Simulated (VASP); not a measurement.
Input:

```xyz
1
Lattice="0.0000 2.8911 2.8911 2.8911 0.0000 2.8911 2.8911 2.8911 0.0000" Properties=species:S:1:pos:R:3 pbc="T T T"
Sr     0.0000     0.0000     0.0000
```

These are LDA (Ceperley-Alder, Perdew-Zunger), VASP's LDA PAW potentials (set 64) (plane waves; VASP 6.6.1) values and carry that method's errors. Settings: 500 eV cut-off, 8×8×8 Γ-centred mesh, Gaussian smearing of 0.050 eV, potentials Sr_sv.

Energy and stress use the plane-wave basis of the starting cell.

The ions, cell shape and volume at an external pressure of 5.0 GPa are relaxed. Predict the relaxed structure.

```xyz
1
Lattice="0.0000 2.6741 2.6741 2.6741 0.0000 2.6741 2.6741 2.6741 0.0000" Properties=species:S:1:pos:R:3 pbc="T T T"
Sr     0.0000     0.0000     0.0000
```
Space group Fm-3m (225), at a tolerance of 0.03 Å.

How do energy and volume change from the first to the last step?

The energy (σ→0) changes by +135.8 meV/atom and the volume by -20.9 %, in 3 ionic steps.

```csv
step,E(σ→0) (eV),max force (eV/Å),pressure (GPa),volume (Å³)
1,-1.9044,0.000,0.02,48.33
2,-1.7781,0.000,4.76,38.56
3,-1.7686,0.000,5.00,38.24
```

The compound is Sr in the fcc structure. This run relaxes it under an external pressure of 5 GPa. Symmetry was kept, so distortions that lower it aren't found.
